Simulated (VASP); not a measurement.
A convergence study with VASP on Rh (space group Fm-3m): a few settings are varied, all else stays as given below, so the limit is that of these other settings.

```yaml
crystal:
  lattice:
    - [0.00000, 1.90950, 1.90950]
    - [1.90950, 0.00000, 1.90950]
    - [1.90950, 1.90950, 0.00000]
  atoms:
    - { symbol: Rh, position: [0.00000, 0.00000, 0.00000] }
```

Calculation: PBE GGA, VASP's PBE PAW potentials (set 64) (plane waves; VASP). The last row used: 300 eV cut-off, 15×15×15 Γ-centred mesh, Fermi-Dirac smearing of 0.10 eV, potentials Rh_pv.

```tsv
setting	E (eV/atom)	pressure (GPa)	irreducible k-points
EDIFF = 1E-01	-7.2671	17.08	120
EDIFF = 1E-02	-7.2633	-0.42	120
EDIFF = 1E-03	-7.2633	1.84	120
EDIFF = 1E-04	-7.2633	1.84	120
EDIFF = 1E-05	-7.2633	2.29	120
EDIFF = 1E-06	-7.2633	2.21	120
EDIFF = 1E-07	-7.2633	2.22	120
EDIFF = 1E-08	-7.2633	2.23	120
EDIFF = 1E-10	-7.2633	2.23	120
```

To the digits shown, the energy is settled from EDIFF = 1E-02 on, while the pressure still scatters at looser thresholds and settles only from about 1E-06 on.

Left out are rungs that failed or repeat a setting and relaxations that didn't move; long series are thinned to 24 rows.

The structure is a typed Rh crystal (space group no. 225). The cell was not relaxed at this level.
